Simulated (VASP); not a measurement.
Level of theory: PBE GGA, VASP's PBE PAW potentials (set 64) (plane waves; VASP).

VASP input:

INCAR:
```
# general
SYSTEM  = W54O
PREC    = Normal
ENCUT   = 400   # plane-wave cut-off (eV)
LREAL   = Auto   # projection in real space or not
LASPH   = .TRUE.   # aspherical one-centre terms
ISYM    = 0

# electronic loop
EDIFF   = 1E-5   # SCF stop (eV)
NELM    = 100
NELMIN  = 4
ALGO    = Fast   # Davidson, then RMM-DIIS
LMAXMIX = 6

# smearing
ISMEAR  = 1
SIGMA   = 0.1   # width (eV)

# functional
GGA     = PE   # PBE

# ions
IBRION  = 2
NSW     = 60   # most ionic steps
ISIF    = 2
EDIFFG  = -0.03

# output
LWAVE   = .FALSE.
LCHARG  = .FALSE.
```

KPOINTS:
```
Automatic
0
Monkhorst Pack
 2 2 2
0 0 0
```

File POSCAR:
```
W54O
1
    9.5173488694    -0.0000000000    -0.0000000000
   -0.0000000000     9.5173488694     0.0000000000
    0.0000000000     0.0000000000     9.5173488694
W O
54 1
Direct
  0.0003220000   0.0013170000  -0.0013230000
  0.3334020000   0.0024870000   0.0025080000
  0.6642970000  -0.0018530000  -0.0028390000
 -0.0003750000   0.3303580000  -0.0002730000
  0.0009440000  -0.0014020000   0.3344490000
  0.1672420000   0.1636540000   0.1670390000
  0.3318100000   0.3327960000  -0.0013700000
  0.3345560000  -0.0003770000   0.3311620000
  0.5002830000   0.1684410000   0.1654410000
  0.6649070000   0.3326240000   0.0027620000
  0.6696790000   0.0010910000   0.3358830000
  0.8355220000   0.1658940000   0.1640860000
  0.0009710000   0.6670330000  -0.0008760000
 -0.0017400000   0.3327420000   0.3331370000
  0.1652060000   0.4986820000   0.1663990000
  0.3356150000   0.6672130000  -0.0013700000
 -0.0014050000  -0.0002870000   0.6648020000
  0.1647770000   0.1667550000   0.4973880000
  0.3332290000   0.3324610000   0.3346480000
  0.5015620000   0.5012090000   0.1678640000
  0.6658670000   0.6677310000  -0.0010140000
  0.3337940000  -0.0011020000   0.6663190000
  0.4972250000   0.1650380000   0.5029850000
  0.6649620000   0.3345450000   0.3342860000
  0.8347510000   0.4998420000   0.1672780000
  0.6639260000  -0.0027050000   0.6647610000
  0.8311300000   0.1641360000   0.4976540000
  0.0003370000   0.6646910000   0.3361950000
  0.1678160000   0.8335930000   0.1679780000
 -0.0014940000   0.3360340000   0.6688130000
  0.1680990000   0.4998750000   0.5021650000
  0.3348820000   0.6676810000   0.3359530000
  0.5008460000   0.8324850000   0.1670010000
  0.1647450000   0.1647180000   0.8347620000
  0.3351370000   0.3363210000   0.6688880000
  0.5002760000   0.4974040000   0.4999300000
  0.6693750000   0.6684870000   0.3332390000
  0.8330500000   0.8315480000   0.1646240000
  0.4973010000   0.1691500000   0.8342210000
  0.6644090000   0.3327900000   0.6638130000
  0.8314940000   0.5014600000   0.5009560000
  0.8332000000   0.1652410000   0.8342970000
  0.0028890000   0.6662590000   0.6639460000
  0.1638670000   0.8306930000   0.5029100000
  0.1669250000   0.5021360000   0.8312450000
  0.3318170000   0.6678820000   0.6691700000
  0.4989920000   0.8305780000   0.5023050000
  0.4986760000   0.5015260000   0.8311690000
  0.6679010000   0.6688280000   0.6681040000
  0.8324420000   0.8347680000   0.4977180000
  0.8321550000   0.4994910000   0.8357210000
  0.1644750000   0.8357390000   0.8352260000
  0.5029850000   0.8324960000   0.8314660000
  0.8316910000   0.8354080000   0.8362780000
  0.3345920000   0.4165560000   0.4986520000
```

POTCAR, in this order: W O (PBE.64 set). Program: vasp_std.

Output of the run:

**OSZICAR**
```
...
RMM:   5    -0.706951817810E+03    0.15730E-02   -0.11673E-02  1829   0.220E-01    0.603E-01
RMM:   6    -0.706951557971E+03    0.25984E-03   -0.44758E-03  2280   0.886E-02    0.440E-01
RMM:   7    -0.706951207846E+03    0.35013E-03   -0.11022E-03  2099   0.423E-02    0.304E-01
RMM:   8    -0.706951093080E+03    0.11477E-03   -0.42401E-04  2052   0.268E-02    0.221E-01
RMM:   9    -0.706951019272E+03    0.73808E-04   -0.18028E-04  1853   0.192E-02    0.153E-01
RMM:  10    -0.706950986266E+03    0.33006E-04   -0.12152E-04  1737   0.139E-02    0.114E-01
RMM:  11    -0.706950957388E+03    0.28878E-04   -0.11674E-04  1777   0.152E-02    0.424E-02
RMM:  12    -0.706950956481E+03    0.90711E-06   -0.58001E-05  1283   0.104E-02
   8 F= -.70695096E+03 E0= -.70696363E+03  d E =-.210396E-01
       N       E                     dE             d eps       ncg     rms          rms(c)
DAV:   1    -0.706962944760E+03   -0.11987E-01   -0.36815E+00  1584   0.372E+00    0.674E-01
RMM:   2    -0.706968710800E+03   -0.57660E-02   -0.74745E-02  1663   0.568E-01    0.838E-01
RMM:   3    -0.706970449530E+03   -0.17387E-02   -0.19648E-02  2139   0.206E-01    0.680E-01
RMM:   4    -0.706970280138E+03    0.16939E-03   -0.65448E-03  1719   0.128E-01    0.432E-01
RMM:   5    -0.706970038267E+03    0.24187E-03   -0.18666E-03  1822   0.877E-02    0.268E-01
RMM:   6    -0.706970034101E+03    0.41661E-05   -0.75036E-04  2271   0.357E-02    0.200E-01
RMM:   7    -0.706969977153E+03    0.56948E-04   -0.13926E-04  1759   0.164E-02    0.144E-01
RMM:   8    -0.706969950744E+03    0.26410E-04   -0.76738E-05  1439   0.120E-02    0.104E-01
RMM:   9    -0.706969930225E+03    0.20519E-04   -0.57254E-05  1332   0.112E-02    0.567E-02
RMM:  10    -0.706969925849E+03    0.43761E-05   -0.24351E-05   954   0.781E-03
   9 F= -.70696993E+03 E0= -.70698298E+03  d E =-.400090E-01
       N       E                     dE             d eps       ncg     rms          rms(c)
DAV:   1    -0.706978273873E+03   -0.83436E-02   -0.16636E+00  1584   0.244E+00    0.241E-01
RMM:   2    -0.706979076905E+03   -0.80303E-03   -0.17096E-02  1644   0.308E-01    0.263E-01
RMM:   3    -0.706979702888E+03   -0.62598E-03   -0.83032E-03  2106   0.119E-01    0.182E-01
RMM:   4    -0.706979564123E+03    0.13877E-03   -0.16853E-03  1690   0.701E-02    0.688E-02
RMM:   5    -0.706979564802E+03   -0.67896E-06   -0.62230E-04  2078   0.413E-02    0.317E-02
RMM:   6    -0.706979570700E+03   -0.58981E-05   -0.16226E-04  1820   0.157E-02    0.202E-02
RMM:   7    -0.706979568291E+03    0.24091E-05   -0.29754E-05  1041   0.851E-03
  10 F= -.70697957E+03 E0= -.70699246E+03  d E =-.964244E-02
       N       E                     dE             d eps       ncg     rms          rms(c)
DAV:   1    -0.706980277199E+03   -0.70650E-03   -0.23454E-01  1680   0.914E-01    0.891E-02
RMM:   2    -0.706980407938E+03   -0.13074E-03   -0.25625E-03  1663   0.116E-01    0.991E-02
RMM:   3    -0.706980505534E+03   -0.97595E-04   -0.12589E-03  2125   0.452E-02    0.689E-02
RMM:   4    -0.706980487916E+03    0.17617E-04   -0.24373E-04  1712   0.266E-02    0.251E-02
RMM:   5    -0.706980486462E+03    0.14546E-05   -0.81262E-05  1488   0.161E-02
  11 F= -.70698049E+03 E0= -.70699333E+03  d E =-.105606E-01
       N       E                     dE             d eps       ncg     rms          rms(c)
DAV:   1    -0.706982161785E+03   -0.16739E-02   -0.37814E-01  1632   0.119E+00    0.132E-01
RMM:   2    -0.706982402516E+03   -0.24073E-03   -0.41494E-03  1684   0.153E-01    0.137E-01
RMM:   3    -0.706982534980E+03   -0.13246E-03   -0.18111E-03  2158   0.570E-02    0.960E-02
RMM:   4    -0.706982502386E+03    0.32595E-04   -0.40286E-04  1708   0.339E-02    0.291E-02
RMM:   5    -0.706982501939E+03    0.44619E-06   -0.13267E-04  1787   0.197E-02    0.147E-02
RMM:   6    -0.706982502778E+03   -0.83864E-06   -0.28505E-05  1003   0.817E-03
  12 F= -.70698250E+03 E0= -.70699547E+03  d E =-.201632E-02
       N       E                     dE             d eps       ncg     rms          rms(c)
DAV:   1    -0.706982668822E+03   -0.16688E-03   -0.45552E-02  1792   0.413E-01    0.461E-02
RMM:   2    -0.706982703754E+03   -0.34933E-04   -0.56967E-04  1714   0.540E-02    0.489E-02
RMM:   3    -0.706982723271E+03   -0.19517E-04   -0.25314E-04  2038   0.206E-02    0.345E-02
RMM:   4    -0.706982721022E+03    0.22491E-05   -0.55940E-05  1409   0.124E-02
  13 F= -.70698272E+03 E0= -.70699573E+03  d E =-.223456E-02
       N       E                     dE             d eps       ncg     rms          rms(c)
DAV:   1    -0.706982727814E+03   -0.45421E-05   -0.62734E-03  1728   0.153E-01    0.180E-02
RMM:   2    -0.706982733097E+03   -0.52834E-05   -0.10199E-04  1716   0.217E-02    0.221E-02
RMM:   3    -0.706982735002E+03   -0.19051E-05   -0.27756E-05  1034   0.860E-03    0.129E-02
RMM:   4    -0.706982735101E+03   -0.98531E-07   -0.10961E-05   900   0.540E-03
  14 F= -.70698274E+03 E0= -.70699576E+03  d E =-.224864E-02
       N       E                     dE             d eps       ncg     rms          rms(c)
DAV:   1    -0.706983156658E+03   -0.42166E-03   -0.30317E-01  1632   0.108E+00    0.139E-01
RMM:   2    -0.706983420685E+03   -0.26403E-03   -0.38422E-03  1677   0.141E-01    0.150E-01
RMM:   3    -0.706983524552E+03   -0.10387E-03   -0.13916E-03  2200   0.521E-02    0.111E-01
RMM:   4    -0.706983490385E+03    0.34167E-04   -0.31465E-04  1715   0.306E-02    0.343E-02
RMM:   5    -0.706983489154E+03    0.12310E-05   -0.10828E-04  1640   0.182E-02    0.183E-02
RMM:   6    -0.706983490396E+03   -0.12423E-05   -0.23298E-05   994   0.791E-03
  15 F= -.70698349E+03 E0= -.70699643E+03  d E =-.755296E-03
       N       E                     dE             d eps       ncg     rms          rms(c)
DAV:   1    -0.706983490753E+03   -0.15985E-05   -0.30407E-04  1824   0.342E-02    0.818E-03
RMM:   2    -0.706983490697E+03    0.55807E-07   -0.46455E-06   905   0.500E-03    0.528E-03
RMM:   3    -0.706983490578E+03    0.11891E-06   -0.12492E-06   744   0.244E-03    0.267E-03
RMM:   4    -0.706983490526E+03    0.51805E-07   -0.70496E-07   542   0.193E-03
  16 F= -.70698349E+03 E0= -.70699643E+03  d E =-.755425E-03
       N       E                     dE             d eps       ncg     rms          rms(c)
DAV:   1    -0.706983630667E+03   -0.14009E-03   -0.12120E-01  1632   0.676E-01    0.102E-01
RMM:   2    -0.706983731704E+03   -0.10104E-03   -0.15469E-03  1674   0.885E-02    0.103E-01
RMM:   3    -0.706983771977E+03   -0.40274E-04   -0.57006E-04  2170   0.332E-02    0.712E-02
RMM:   4    -0.706983760989E+03    0.10989E-04   -0.12255E-04  1700   0.189E-02    0.141E-02
RMM:   5    -0.706983759970E+03    0.10188E-05   -0.35316E-05  1081   0.113E-02
  17 F= -.70698376E+03 E0= -.70699667E+03  d E =-.269444E-03
       N       E                     dE             d eps       ncg     rms          rms(c)
DAV:   1    -0.706983768766E+03   -0.77774E-05   -0.39778E-03  1632   0.123E-01    0.184E-02
RMM:   2    -0.706983770886E+03   -0.21195E-05   -0.41229E-05  1034   0.154E-02    0.183E-02
RMM:   3    -0.706983770672E+03    0.21369E-06   -0.57066E-06   903   0.587E-03    0.120E-02
RMM:   4    -0.706983769970E+03    0.70222E-06   -0.41011E-06   900   0.454E-03
  18 F= -.70698377E+03 E0= -.70699669E+03  d E =-.279444E-03
       N       E                     dE             d eps       ncg     rms          rms(c)
DAV:   1    -0.706983853972E+03   -0.83301E-04   -0.49688E-02  1632   0.438E-01    0.514E-02
RMM:   2    -0.706983898827E+03   -0.44854E-04   -0.64117E-04  1676   0.567E-02    0.525E-02
RMM:   3    -0.706983913795E+03   -0.14968E-04   -0.21648E-04  1954   0.209E-02    0.373E-02
RMM:   4    -0.706983908587E+03    0.52072E-05   -0.45279E-05  1151   0.116E-02
  19 F= -.70698391E+03 E0= -.70699685E+03  d E =-.138618E-03
```

**OUTCAR**
```
------------------------ aborting loop because EDIFF is reached ----------------------------------------
  FORCE on cell =-STRESS in cart. coord.  units (eV):
  Direction    XX          YY          ZZ          XY          YZ          ZX
  --------------------------------------------------------------------------------------
  Total       19.0448226     17.1348446     19.1569730      0.0176308      0.0241799     -0.0226423
  in kB       35.3948068     31.8451122     35.6032384      0.0327668      0.0449383     -0.0420807
  external PRESSURE =      34.2810525 kB  Pullay stress =       0.0000000 kB
  volume of cell :      862.08
      direct lattice vectors                 reciprocal lattice vectors
     9.517348869  0.000000000  0.000000000     0.105071277  0.000000000  0.000000000
     0.000000000  9.517348869  0.000000000     0.000000000  0.105071277  0.000000000
     0.000000000  0.000000000  9.517348869     0.000000000  0.000000000  0.105071277
 POSITION                                       TOTAL-FORCE (eV/Angst)
 -----------------------------------------------------------------------------------
      9.49997      9.50502      0.00127         0.005123      0.003399     -0.000001
      3.17019      9.49749      0.00133         0.001138      0.002028      0.001726
      6.35809      9.50470      0.00115        -0.006075      0.010266      0.000937
      9.51300      3.17678      0.00141         0.000397     -0.003229      0.001775
      9.51167      0.00010      3.17035         0.002529     -0.000391     -0.000447
      1.56751      1.55833      1.56050        -0.000446     -0.001159     -0.000231
      3.16991      3.16878      0.00152         0.001788     -0.001072     -0.002502
      3.16957      9.51670      3.17812         0.001878     -0.000101     -0.000769
      4.77308      1.55817      1.56024         0.002822     -0.000612     -0.003510
      6.34416      3.17714      0.00135         0.000810     -0.004264      0.002971
      6.34486      9.51722      3.17027         0.002824      0.001204      0.000311
      7.92873      1.57756      1.57983        -0.001578      0.002292      0.000134
      9.50750      6.35133      0.00170        -0.001465     -0.000449     -0.000428
      9.51236      3.16119      3.16317         0.001822      0.001240     -0.000781
      1.57372      4.76781      1.58488        -0.005263     -0.001774     -0.002684
      3.17024      6.34434      0.00202         0.000967      0.001107     -0.002485
      9.51166      0.00040      6.35037        -0.000005     -0.000006      0.000894
      1.56092      1.54652      4.76003        -0.001782      0.002630     -0.003859
      3.17135      3.11895      2.99172        -0.005176      0.001767      0.010884
      4.76793      4.76799      1.58450         0.001762      0.005808     -0.002655
      6.35117      6.35237      0.00179        -0.002570     -0.004390     -0.000595
      3.16941      0.00033      6.34262         0.003017     -0.002156      0.001615
      4.77909      1.54722      4.75980         0.004293      0.000033      0.004368
      6.34629      3.16100      3.16313        -0.000372      0.001802     -0.000745
      7.92919      4.75271      1.58644        -0.000985      0.002322     -0.002052
      6.34484      0.00099      6.35030         0.001290     -0.005276      0.000848
      7.92855      1.58511      4.76020        -0.001251     -0.001417      0.001179
      9.48953      6.37064      3.15786        -0.006158      0.002563     -0.001031
      1.58011      7.92900      1.58513        -0.000272      0.002655      0.000144
      9.51197      3.16199      6.35662         0.001353     -0.000911      0.003047
      1.40541      4.80816      4.76041        -0.001894      0.006120     -0.003370
      3.17103      6.38232      3.15132        -0.004186      0.002215     -0.000839
      4.76058      7.92907      1.58529        -0.004351      0.003675     -0.000709
      1.56771      1.55883      7.95908        -0.000795     -0.003035      0.002125
      3.16969      3.12122      6.52737         0.006563     -0.003065     -0.008264
      4.93733      4.81090      4.75979        -0.009673     -0.006957     -0.000055
      6.37025      6.37111      3.15786         0.001611      0.000192     -0.007029
      7.92952      7.94222      1.57234        -0.001552     -0.006996      0.004279
      4.77261      1.55951      7.95874         0.005949     -0.009351      0.008678
      6.34579      3.16222      6.35717         0.000288     -0.002327     -0.003023
      7.92928      4.76034      4.76009         0.001265      0.006772      0.003041
      7.92869      1.57849      7.94020         0.001680     -0.000271     -0.000034
      9.48920      6.37097      6.36266        -0.003070     -0.001479     -0.002800
      1.58819      7.92951      4.76063        -0.003394     -0.001995     -0.000867
      1.57344      4.76783      7.93606         0.000507      0.001808     -0.000514
      3.17103      6.38294      6.36943        -0.002100     -0.002828     -0.000164
      4.75224      7.93048      4.76092        -0.000683     -0.002249     -0.003494
      4.76757      4.76857      7.93555         0.000481      0.002565      0.003647
      6.37009      6.37174      6.36264         0.004196     -0.001704      0.004700
      7.92909      7.94918      4.76019         0.001927      0.002354     -0.000754
      7.92882      4.75325      7.93433         0.002125      0.001954      0.001194
      1.57963      7.92916      7.93587         0.001210      0.001811      0.000763
      4.76000      7.92960      7.93601        -0.000584      0.000326     -0.000865
      7.92894      7.94221      7.94779         0.002337     -0.003550     -0.004615
      3.17209      3.96205      4.75883         0.001728      0.002103      0.002910
 -----------------------------------------------------------------------------------
    total drift:                               -0.104534     -0.043553      0.086738
  FREE ENERGIE OF THE ION-ELECTRON SYSTEM (eV)
  ---------------------------------------------------
  free  energy   TOTEN  =      -706.9839085873 eV

  energy  without entropy=     -707.0227358726  energy(sigma->0) =     -706.99685102

 reached required accuracy - stopping structural energy minimisation
```
(Selected blocks of OUTCAR.)

File CONTCAR:
```
W54O
   1.00000000000000
     9.5173488693999992    0.0000000000000000    0.0000000000000000
     0.0000000000000000    9.5173488693999992    0.0000000000000000
     0.0000000000000000    0.0000000000000000    9.5173488693999992
  W               O
    54     1
Direct
     0.9981735891849610    0.9987046241716185    0.0001337709330278
     0.3330953960393401    0.9979136637143857    0.0001398813101308
     0.6680523296920647    0.9986710349556610    0.0001209832318941
     0.9995432669210657    0.3337883437367747    0.0001480145165305
     0.9994028018260588    0.0000102841982019    0.3331128510374133
     0.1647005322171525    0.1637353281534595    0.1639632120791344
     0.3330662515229868    0.3329477159741822    0.0001595568979545
     0.3330307637911993    0.9999313888198947    0.3339292037550587
     0.5015139612114720    0.1637185773714930    0.1639363256094210
     0.6665891660793353    0.3338266800800860    0.0001413341711529
     0.6666620919377499    0.9999863467110983    0.3331047987872962
     0.8330819816403385    0.1657558671991443    0.1659948655477606
     0.9989652670579418    0.6673425373230406    0.0001787435325065
     0.9994762439219418    0.3321501625284032    0.3323578403122086
     0.1653530935540799    0.5009599448886081    0.1665256809092884
     0.3331013223753738    0.6666084121130589    0.0002124744346068
     0.9994021652384610    0.0000423896847919    0.6672412198517067
     0.1640076391316054    0.1624950744862616    0.5001428804840794
     0.3332172782610229    0.3277117411149457    0.3143433868153411
     0.5009726449749794    0.5009788541295975    0.1664850693285051
     0.6673255338815820    0.6674521353767919    0.0001882640722367
     0.3330143285710557    0.0000343041774417    0.6664268377134397
     0.5021455328365069    0.1625687985179656    0.5001186014685207
     0.6668131538933002    0.3321306185656737    0.3323540844192706
     0.8331297304918566    0.4993731743409458    0.1666897299764881
     0.6666603923746400    0.0001040615233058    0.6672346443153179
     0.8330631646540340    0.1665496988733753    0.5001607265203777
     0.9970770705056101    0.6693712519043222    0.3318004494031932
     0.1660241818247425    0.8331099601208790    0.1665513366491488
     0.9994347585790605    0.3322346038628418    0.6678984556959447
     0.1476681714372219    0.5051993998714910    0.5001823993718368
     0.3331846048766860    0.6705987716415015    0.3311134080532119
     0.5002001761770137    0.8331171098421596    0.1665681349867965
     0.1647215446138321    0.1637883151007602    0.8362709423847220
     0.3330433204645555    0.3279502767169767    0.6858388621792357
     0.5187712547597467    0.5054870432082549    0.5001173090376460
     0.6693302781033661    0.6694207077163147    0.3318006855672737
     0.8331652927151222    0.8344996369574723    0.1652079060030850
     0.5014646832081562    0.1638595145948968    0.8362352887612859
     0.6667597717763381    0.3322579732958819    0.6679558972154086
     0.8331390721183437    0.5001753355485600    0.5001486764562930
     0.8330773891155540    0.1658536748473135    0.8342866383718009
     0.9970420766985654    0.6694063079477730    0.6685328396138404
     0.1668727595302602    0.8331637903519291    0.5002054539639159
     0.1653234899699975    0.5009619436761511    0.8338521292451536
     0.3331839701014189    0.6706635538673250    0.6692445269874111
     0.4993238520895193    0.8332660229941149    0.5002355902287825
     0.5009348143622597    0.5010399301934179    0.8337988246387152
     0.6693138968019922    0.6694872309068108    0.6685308317484077
     0.8331197709734421    0.8352303486523177    0.5001593017730745
     0.8330908431485425    0.4994296316805215    0.8336702809198843
     0.1659741214261727    0.8331273439964174    0.8338317205658576
     0.5001390529146175    0.8331734847261129    0.8338469195634771
     0.8331036369328778    0.8344981787081469    0.8350848414722613
     0.3332955214929010    0.4162978943391453    0.5000163671116802
```

At this cut-off the stress carries a Pulay error, which pulls relaxed volumes low.

The cell is a supercell with a defect, built from W (bcc): O on a tetrahedral interstitial site, relaxed in a fixed cell as an end point of a hop between interstitial sites. The run is not spin-polarised, so no state with unpaired spins was tried.
